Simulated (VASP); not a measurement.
```xyz
4
Lattice="4.1064 0.0000 0.0000 0.0000 4.1064 0.0000 0.0000 0.0000 4.1064" Properties=species:S:1:pos:R:3 pbc="T T T"
Sc     0.0000     0.0000     0.0000
Al     0.0000     2.0532     2.0032
Al     2.0532     0.0000     2.0532
Al     2.0532     2.0532     0.0000
```

These are PBE GGA, VASP's PBE PAW potentials (set 64) (plane waves; VASP) values and carry that method's errors. Run with 480 eV cut-off, 8×8×8 Γ-centred mesh, first-order Methfessel-Paxton smearing of 0.10 eV, potentials Sc_sv Al.

What does the run give for the energy per atom (σ→0), largest force, band gap (on the k-mesh) with the smallest direct gap where there is one?

```yaml
band gap (on the k-mesh): none (metal, semimetal or under 0.01 eV)
energy per atom (σ→0): -4.822 eV/atom
largest_force: 0.306 eV/Å
```

The compound is Al3Sc in the L1_2 structure. This cell was strained or had an atom moved on purpose.
